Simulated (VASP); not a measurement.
# CrO2: structure and properties in VASP, part 2 of 13

Aim: relax CrO2, then compute properties on the relaxed cell. The start is a cell from a database of measured crystal structures.

VASP 6.6.1, plane waves and PAW; the level of theory is named at each step.

So far. Step 2 (Magnetic order: ferromagnetic): The run ends ferromagnetic with a largest moment of 2.39 μB, and the mesh shows no gap.

## 3. Magnetic order: antiferromagnetic within the cell

This step: PBEsol, DFT+U (Cr d 4 eV), spin-polarised from an antiferromagnetic start; plane waves and PAW (Cr_pv, O) (VASP 6.6.1).

Next, a pattern with opposite moments.

File INCAR:

```
SYSTEM = CrO2
PREC = Accurate
ENCUT = 520
EDIFF = 1E-06
NELM = 100
ISMEAR = 0
SIGMA = 0.05
LREAL = .FALSE.
ALGO = Normal
GGA = PS
NBANDS = 33
ISPIN = 2
MAGMOM = 3 -3 0 0 0 0
LDAU = .TRUE.
LDAUTYPE = 2
LDAUL = 2 -1
LDAUU = 4 0
LDAUJ = 0 0
LDAUPRINT = 1
LASPH = .TRUE.
LMAXMIX = 4
LORBIT = 11
LWAVE = .FALSE.
LCHARG = .FALSE.
KPAR = 8
ISIF = 2
```

File POSCAR:

```
CrO2
1.0
    4.4210000000      0.0000000000      0.0000000000
    0.0000000000      4.4210000000      0.0000000000
    0.0000000000      0.0000000000      2.9170000000
Cr O
2 4
Direct
    0.0000000000      0.0000000000      0.0000000000
    0.5000000000      0.5000000000      0.5000000000
    0.3010000000      0.3010000000      0.0000000000
    0.1990000000      0.8010000000      0.5000000000
    0.6990000000      0.6990000000      0.0000000000
    0.8010000000      0.1990000000      0.5000000000
```

File KPOINTS:

```
Automatic mesh
0
Gamma
5 5 8
0 0 0
```

PAW data sets: Cr_pv and O (PBE family, release 64).

The run is started by

```sh
mpirun -np 8 vasp_std
```

What it wrote:

```text
[banner, memory and clock lines left out]
running    8 mpi-ranks, on    1 nodes
 distrk:  each k-point on    1 cores,    8 groups
 distr:  one band on    1 cores,    1 groups

 POSCAR found type information on POSCAR CrO
 POSCAR found :  2 types and       6 ions
 [... a notice as in an earlier step ...]

 [... a notice as in an earlier step ...]

 LDA part: xc-table for (Slater+PW92), standard interpolation
 POSCAR, INCAR and KPOINTS ok, starting setup
 FFT: planning ... GRIDC
 FFT: planning ... GRID_SOFT
 FFT: planning ... GRID
 WAVECAR not read
 entering main loop
       N       E                     dE             d eps       ncg     rms          rms(c)
DAV:   1     0.604297919181E+03    0.60430E+03   -0.26221E+04  3960   0.164E+03
DAV:   2    -0.500450346077E+01   -0.60930E+03   -0.55979E+03  4347   0.489E+02
DAV:   3    -0.585599629788E+02   -0.53555E+02   -0.52302E+02  4201   0.157E+02
DAV:   4    -0.597007605566E+02   -0.11408E+01   -0.11331E+01  4733   0.231E+01
DAV:   5    -0.597327461278E+02   -0.31986E-01   -0.31972E-01  5149   0.354E+00    0.426E+01
DAV:   6    -0.508744443031E+02    0.88583E+01   -0.83399E+01  4556   0.931E+01    0.326E+01
DAV:   7    -0.467569812603E+02    0.41175E+01   -0.27317E+01  4540   0.768E+01    0.178E+01
DAV:   8    -0.462058524599E+02    0.55113E+00   -0.33275E+00  4253   0.169E+01    0.865E+00
DAV:   9    -0.459660497992E+02    0.23980E+00   -0.89103E-01  5443   0.142E+01    0.377E+00
DAV:  10    -0.460190611013E+02   -0.53011E-01   -0.24970E-01  4623   0.575E+00    0.211E+00
DAV:  11    -0.460350875472E+02   -0.16026E-01   -0.31243E-02  4613   0.191E+00    0.120E+00
DAV:  12    -0.460388924368E+02   -0.38049E-02   -0.52036E-03  4830   0.679E-01    0.461E-01
DAV:  13    -0.460399532976E+02   -0.10609E-02   -0.74374E-04  4706   0.273E-01    0.228E-01
DAV:  14    -0.460401665940E+02   -0.21330E-03   -0.17832E-04  4592   0.120E-01    0.829E-02
DAV:  15    -0.460402761647E+02   -0.10957E-03   -0.52060E-05  4476   0.619E-02    0.469E-02
DAV:  16    -0.460403134104E+02   -0.37246E-04   -0.25334E-05  4499   0.656E-02    0.206E-02
DAV:  17    -0.460403165970E+02   -0.31866E-05   -0.11374E-05  4029   0.270E-02    0.982E-03
DAV:  18    -0.460403167173E+02   -0.12030E-06   -0.94353E-07  2562   0.758E-03
   1 F= -.46040317E+02 E0= -.46040315E+02  d E =-.264682E-05  mag=    -0.0000
```

Wall time 14 s (8 MPI ranks of AMD EPYC 9R45, shared host); peak memory 2 GiB.

Parts of OUTCAR (step 3):

```text
 Found     30 irreducible k-points:

   k-points           NKPTS =     30   k-points in BZ     NKDIM =     30   number of bands    NBANDS=     33

   NELECT =      48.0000    total number of electrons

atom =   1  type =  1  l = 2

 onsite density matrix

spin component  1

  0.6137  0.0000  0.2595  0.0000 -0.0000
  0.0000  0.6721  0.0000  0.2819  0.0000
  0.2595  0.0000  0.7614  0.0000 -0.0000
  0.0000  0.2819  0.0000  0.6721  0.0000
 -0.0000  0.0000 -0.0000  0.0000  0.2817

spin component  2

  0.2672  0.0000 -0.1238  0.0000  0.0000
  0.0000  0.2078  0.0000 -0.1163  0.0000
 -0.1238  0.0000  0.1424  0.0000  0.0000
  0.0000 -0.1163  0.0000  0.2078  0.0000
  0.0000  0.0000  0.0000  0.0000  0.1597

 occupancies and eigenvectors

  o =  0.0662  v =  0.0000  0.0000  0.0000  0.0000  0.0000 -0.5243 -0.0000 -0.8516  0.0000  0.0000      0.0000  0.0000  0.0000  0.0000  0.0000  0.0000  0.0000  0.0000  0.0000  0.0000
  o =  0.0914  v =  0.0000  0.0000  0.0000  0.0000  0.0000  0.0000 -0.7071  0.0000 -0.7071 -0.0000      0.0000  0.0000  0.0000  0.0000  0.0000  0.0000  0.0000  0.0000  0.0000  0.0000
  o =  0.1597  v =  0.0000  0.0000  0.0000  0.0000  0.0000 -0.0000  0.0000 -0.0000  0.0000 -1.0000      0.0000  0.0000  0.0000  0.0000  0.0000  0.0000  0.0000  0.0000  0.0000  0.0000
  o =  0.2817  v =  0.0000 -0.0000 -0.0000  0.0000 -1.0000  0.0000  0.0000  0.0000  0.0000  0.0000      0.0000  0.0000  0.0000  0.0000  0.0000  0.0000  0.0000  0.0000  0.0000  0.0000
  o =  0.3241  v =  0.0000  0.0000  0.0000  0.0000  0.0000  0.0000 -0.7071  0.0000  0.7071 -0.0000      0.0000  0.0000  0.0000  0.0000  0.0000  0.0000  0.0000  0.0000  0.0000  0.0000
  o =  0.3434  v =  0.0000  0.0000  0.0000  0.0000  0.0000 -0.8516 -0.0000  0.5243  0.0000  0.0000      0.0000  0.0000  0.0000  0.0000  0.0000  0.0000  0.0000  0.0000  0.0000  0.0000
  o =  0.3903  v =  0.0000  0.7071  0.0000 -0.7071 -0.0000  0.0000  0.0000  0.0000  0.0000  0.0000      0.0000  0.0000  0.0000  0.0000  0.0000  0.0000  0.0000  0.0000  0.0000  0.0000
  o =  0.4178  v = -0.7980 -0.0000  0.6027  0.0000 -0.0000  0.0000  0.0000  0.0000  0.0000  0.0000      0.0000  0.0000  0.0000  0.0000  0.0000  0.0000  0.0000  0.0000  0.0000  0.0000
  o =  0.9540  v =  0.0000  0.7071  0.0000  0.7071 -0.0000  0.0000  0.0000  0.0000  0.0000  0.0000      0.0000  0.0000  0.0000  0.0000  0.0000  0.0000  0.0000  0.0000  0.0000  0.0000
  o =  0.9573  v = -0.6027  0.0000 -0.7980  0.0000  0.0000  0.0000  0.0000  0.0000  0.0000  0.0000      0.0000  0.0000  0.0000  0.0000  0.0000  0.0000  0.0000  0.0000  0.0000  0.0000

atom =   2  type =  1  l = 2

 onsite density matrix

spin component  1

  0.2672  0.0000  0.1238  0.0000  0.0000
  0.0000  0.2078  0.0000  0.1163  0.0000
  0.1238  0.0000  0.1424  0.0000 -0.0000
  0.0000  0.1163  0.0000  0.2078  0.0000
  0.0000  0.0000 -0.0000  0.0000  0.1597

spin component  2

  0.6137  0.0000 -0.2595  0.0000 -0.0000
  0.0000  0.6721  0.0000 -0.2819  0.0000
 -0.2595  0.0000  0.7614  0.0000  0.0000
  0.0000 -0.2819  0.0000  0.6721  0.0000
 -0.0000  0.0000  0.0000  0.0000  0.2817

 occupancies and eigenvectors

  o =  0.0662  v = -0.5243 -0.0000  0.8516  0.0000  0.0000  0.0000  0.0000  0.0000  0.0000  0.0000      0.0000  0.0000  0.0000  0.0000  0.0000  0.0000  0.0000  0.0000  0.0000  0.0000
  o =  0.0914  v =  0.0000  0.7071  0.0000 -0.7071  0.0000  0.0000  0.0000  0.0000  0.0000  0.0000      0.0000  0.0000  0.0000  0.0000  0.0000  0.0000  0.0000  0.0000  0.0000  0.0000
  o =  0.1597  v = -0.0000  0.0000  0.0000  0.0000 -1.0000  0.0000  0.0000  0.0000  0.0000  0.0000      0.0000  0.0000  0.0000  0.0000  0.0000  0.0000  0.0000  0.0000  0.0000  0.0000
  o =  0.2817  v =  0.0000  0.0000  0.0000  0.0000  0.0000  0.0000 -0.0000  0.0000  0.0000 -1.0000      0.0000  0.0000  0.0000  0.0000  0.0000  0.0000  0.0000  0.0000  0.0000  0.0000
  o =  0.3241  v =  0.0000  0.7071  0.0000  0.7071  0.0000  0.0000  0.0000  0.0000  0.0000  0.0000      0.0000  0.0000  0.0000  0.0000  0.0000  0.0000  0.0000  0.0000  0.0000  0.0000
  o =  0.3434  v = -0.8516 -0.0000 -0.5243  0.0000  0.0000  0.0000  0.0000  0.0000  0.0000  0.0000      0.0000  0.0000  0.0000  0.0000  0.0000  0.0000  0.0000  0.0000  0.0000  0.0000
  o =  0.3903  v =  0.0000  0.0000  0.0000  0.0000  0.0000  0.0000 -0.7071  0.0000 -0.7071  0.0000      0.0000  0.0000  0.0000  0.0000  0.0000  0.0000  0.0000  0.0000  0.0000  0.0000
  o =  0.4178  v =  0.0000  0.0000  0.0000  0.0000  0.0000 -0.7980 -0.0000 -0.6027  0.0000 -0.0000      0.0000  0.0000  0.0000  0.0000  0.0000  0.0000  0.0000  0.0000  0.0000  0.0000
  o =  0.9540  v =  0.0000  0.0000  0.0000  0.0000  0.0000  0.0000 -0.7071  0.0000  0.7071  0.0000      0.0000  0.0000  0.0000  0.0000  0.0000  0.0000  0.0000  0.0000  0.0000  0.0000
  o =  0.9573  v =  0.0000  0.0000  0.0000  0.0000  0.0000 -0.6027  0.0000  0.7980  0.0000  0.0000      0.0000  0.0000  0.0000  0.0000  0.0000  0.0000  0.0000  0.0000  0.0000  0.0000

 E-fermi :   5.3746

 spin component 1
 k-point     1 :       0.0000    0.0000    0.0000
  band No.  band energies     occupation
    ...
     20       2.8351      1.00000
     21       4.0463      1.00000
     22       4.4338      1.00000
     23       4.4723      1.00000
     24       4.9892      1.00000
     25       5.6144      0.00000
     26       6.8606      0.00000
     27       7.6362      0.00000
     28       8.0140      0.00000
     29       8.4239      0.00000
    ...

 k-point     2 :       0.2000    0.0000    0.0000
  band No.  band energies     occupation
    ...
     20       2.9483      1.00000
     21       3.7336      1.00000
     22       4.0749      1.00000
     23       4.1431      1.00000
     24       4.8110      1.00000
     25       5.9256      0.00000
     26       7.4557      0.00000
     27       7.9045      0.00000
     28       8.1217      0.00000
     29       8.3109      0.00000
    ...

 k-point     3 :       0.4000    0.0000    0.0000
  band No.  band energies     occupation
    ...
     20       2.9504      1.00000
     21       3.2524      1.00000
     22       4.0040      1.00000
     23       4.1928      1.00000
     24       4.3598      1.00000
     25       6.2783      0.00000
     26       7.9821      0.00000
     27       8.0792      0.00000
     28       8.5233      0.00000
     29       8.7572      0.00000
    ...

 k-point     4 :       0.2000    0.2000    0.0000
  band No.  band energies     occupation
    ...
     20       3.0769      1.00000
     21       3.2868      1.00000
     22       3.7865      1.00000
     23       4.3561      1.00000
     24       4.6197      1.00000
     25       6.2221      0.00000
     26       7.6335      0.00000
     27       7.8766      0.00000
     28       8.1828      0.00000
     29       8.2771      0.00000
    ...

  Total        0.1618206      0.1618206      1.8784562      0.0000000      0.0000000      0.0000000
  in kB        4.5474397      4.5474397     52.7878779      0.0000000      0.0000000      0.0000000
  external PRESSURE =      20.6275858 kB  Pullay stress =       0.0000000 kB

 POSITION                                       TOTAL-FORCE (eV/Angst)
 -----------------------------------------------------------------------------------
      0.00000      0.00000      0.00000         0.000000     -0.000000      0.000000
      2.21050      2.21050      1.45850         0.000000     -0.000000      0.000000
      1.33072      1.33072      0.00000        -0.191902     -0.191902      0.000000
      0.87978      3.54122      1.45850         0.191902     -0.191902      0.000000
      3.09028      3.09028      0.00000         0.191902      0.191902      0.000000
      3.54122      0.87978      1.45850        -0.191902      0.191902      0.000000
 -----------------------------------------------------------------------------------
    total drift:                                0.000000      0.000000      0.000000

  FREE ENERGIE OF THE ION-ELECTRON SYSTEM (eV)
  ---------------------------------------------------
  free  energy   TOTEN  =       -46.0403167173 eV

  energy  without entropy=      -46.0403140705  energy(sigma->0) =      -46.04031539

 total charge
# of ion       s       p       d       tot
------------------------------------------
    1        0.376   6.487   3.949  10.812
    2        0.376   6.487   3.949  10.812
    3        1.564   3.470   0.000   5.034
    4        1.564   3.470   0.000   5.034
    5        1.564   3.470   0.000   5.034
    6        1.564   3.470   0.000   5.034
--------------------------------------------------
tot          7.009  26.854   7.897  41.760

 magnetization (x)
# of ion       s       p       d       tot
------------------------------------------
    1        0.013   0.019   2.014   2.046
    2       -0.013  -0.019  -2.014  -2.046
    3        0.000  -0.017   0.000  -0.016
    4       -0.000   0.017   0.000   0.016
    5        0.000  -0.017   0.000  -0.016
    6       -0.000   0.017   0.000   0.016
--------------------------------------------------
tot          0.000   0.000   0.000   0.000

[... 8 parts as in an earlier step ...]

[... 7 further parts left out ...]
```

The gap is read on the k-mesh alone, so it is an upper bound where the band edges lie off the mesh. At this level the cell is under a pressure of 2.1 GPa, so at these settings it is away from equilibrium.

Numbers from this step:

```yaml
scf_cycles: 18
bands: 33
free_energy_toten: -46.04 eV
fermi_energy: 5.375 eV
pressure: 2.063 GPa
metallic: no
valence_top_at_k: 0, 0, 0.5
conduction_bottom_at_k: 0.4, 0, 0.5
least_direct_gap_at_k: 0, 0, 0
gap_on_the_k_mesh: 0.2340 eV
least_direct_gap_on_the_k_mesh: 0.6252 eV
```

Spin moment in the PAW sphere by atom:

```tsv
atom	spin moment in the PAW sphere (μB)
Cr1	2.05
Cr2	-2.05
O3	-0.02
O4	0.02
O5	-0.02
O6	0.02
```

Force by atom:

```tsv
atom	x (eV/Å)	y (eV/Å)	z (eV/Å)	size
Cr1	0.000	0.000	0.000	0.000
Cr2	0.000	0.000	0.000	0.000
O3	-0.192	-0.192	0.000	0.271
O4	0.192	-0.192	0.000	0.271
O5	0.192	0.192	0.000	0.271
O6	-0.192	0.192	0.000	0.271
```

The energy lies +60.5 meV an atom from the first pattern. The run ends antiferromagnetic with a largest moment of 2.05 μB, and the mesh shows a gap of 0.23 eV.

[end of part 2 of 13]

[Lines on the potential files, build, host, timing and source positions are cut from VASP's logs without a mark.]

[Logs are printed without paths, hosts, clocks, repeated set-up lines and the standing remarks that a program may print on its own settings, such as how far it seeks lower states.]

[Hosts, paths, dates, database ids (printed as entryN), source tags and the programs' standing remarks are cut or masked in the printed files.]

[A measured line is paired with the nearest computed mode of its activity, which favours agreement.]

[In band tables of VASP the shares of atoms and orbitals are scaled to a sum of 1 inside the atoms' spheres.]
